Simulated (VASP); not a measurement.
Computed with PBE GGA, VASP's PBE PAW potentials (set 64) (plane waves; VASP).

The input files of a VASP run:

File KPOINTS:
```
Regular mesh
0
Gamma
1 1 1
```

**INCAR**
```
SYSTEM = Ga32P31
PREC = Normal; ENCUT = 400; LREAL = Auto
LASPH = .TRUE.; ISYM = 0; NELECT = 249.0
EDIFF = 1E-5; NELM = 100; NELMIN = 4
ALGO = Fast; LMAXMIX = 4
ISMEAR = 0; SIGMA = 0.05
GGA = PE
ISPIN = 2; MAGMOM = 63*0.0476; NUPDOWN = 3
IBRION = 2; NSW = 60; ISIF = 2
EDIFFG = -0.03
LWAVE = .TRUE.; LCHARG = .FALSE.; LORBIT = 10
```

### POSCAR
```
Ga32P31
1
   11.0671092088     0.0000000000     0.0000000000
    0.0000000000    11.0671092088     0.0000000000
   -0.0000000000    -0.0000000000    11.0671092088
Ga P
32 31
Direct
  0.5000000000   0.0000000000   0.0000000000
  0.7500000000   0.2500000000   0.0000000000
  0.7500000000   0.0000000000   0.2500000000
  0.0000000000   0.0000000000   0.0000000000
  0.2500000000   0.2500000000   0.0000000000
  0.5000000000   0.5000000000   0.0000000000
  0.7500000000   0.7500000000   0.0000000000
  0.2500000000   0.0000000000   0.2500000000
  0.5018570000   0.2545110000   0.2512540000
  0.7455810000   0.4966930000   0.2513330000
  0.5000000000   0.0000000000   0.5000000000
  0.7545380000   0.2463310000   0.5027220000
  0.7500000000   0.0000000000   0.7500000000
  0.0000000000   0.5000000000   0.0000000000
  0.2500000000   0.7500000000   0.0000000000
  0.0000000000   0.2500000000   0.2500000000
  0.2500000000   0.5000000000   0.2500000000
  0.5000000000   0.7500000000   0.2500000000
  0.0000000000   0.0000000000   0.5000000000
  0.2500000000   0.2500000000   0.5000000000
  0.5032530000   0.4955100000   0.4965560000
  0.7500000000   0.7500000000   0.5000000000
  0.2500000000   0.0000000000   0.7500000000
  0.5000000000   0.2500000000   0.7500000000
  0.7500000000   0.5000000000   0.7500000000
  0.0000000000   0.7500000000   0.2500000000
  0.0000000000   0.5000000000   0.5000000000
  0.2500000000   0.7500000000   0.5000000000
  0.0000000000   0.2500000000   0.7500000000
  0.2500000000   0.5000000000   0.7500000000
  0.5000000000   0.7500000000   0.7500000000
  0.0000000000   0.7500000000   0.7500000000
  0.6250000000   0.1250000000   0.1250000000
  0.8750000000   0.3750000000   0.1250000000
  0.8750000000   0.1250000000   0.3750000000
  0.1250000000   0.1250000000   0.1250000000
  0.3750000000   0.3750000000   0.1250000000
  0.6250000000   0.6250000000   0.1250000000
  0.8750000000   0.8750000000   0.1250000000
  0.3750000000   0.1250000000   0.3750000000
  0.8750000000   0.6250000000   0.3750000000
  0.6250000000   0.1250000000   0.6250000000
  0.8750000000   0.3750000000   0.6250000000
  0.8750000000   0.1250000000   0.8750000000
  0.1250000000   0.6250000000   0.1250000000
  0.3750000000   0.8750000000   0.1250000000
  0.1250000000   0.3750000000   0.3750000000
  0.3750000000   0.6250000000   0.3750000000
  0.6250000000   0.8750000000   0.3750000000
  0.1250000000   0.1250000000   0.6250000000
  0.3750000000   0.3750000000   0.6250000000
  0.6250000000   0.6250000000   0.6250000000
  0.8750000000   0.8750000000   0.6250000000
  0.3750000000   0.1250000000   0.8750000000
  0.6250000000   0.3750000000   0.8750000000
  0.8750000000   0.6250000000   0.8750000000
  0.1250000000   0.8750000000   0.3750000000
  0.1250000000   0.6250000000   0.6250000000
  0.3750000000   0.8750000000   0.6250000000
  0.1250000000   0.3750000000   0.8750000000
  0.3750000000   0.6250000000   0.8750000000
  0.6250000000   0.8750000000   0.8750000000
  0.1250000000   0.8750000000   0.8750000000
```

POTCAR, in this order: Ga P (PBE.64 set). Program: vasp_gam.

### Question
What will the output report for the number of irreducible k-points (NKPTS), largest plane-wave count, FFT grid (NGX, NGY, NGZ)?

### Answer

```json
{
 "number of irreducible k-points (NKPTS)": "1",
 "largest_plane_wave_count": "12287",
 "FFT grid (NGX, NGY, NGZ)": "54 × 54 × 54"
}
```

The cell is a supercell with a defect, built from GaP (zinc blende): vac_P, charge +2.
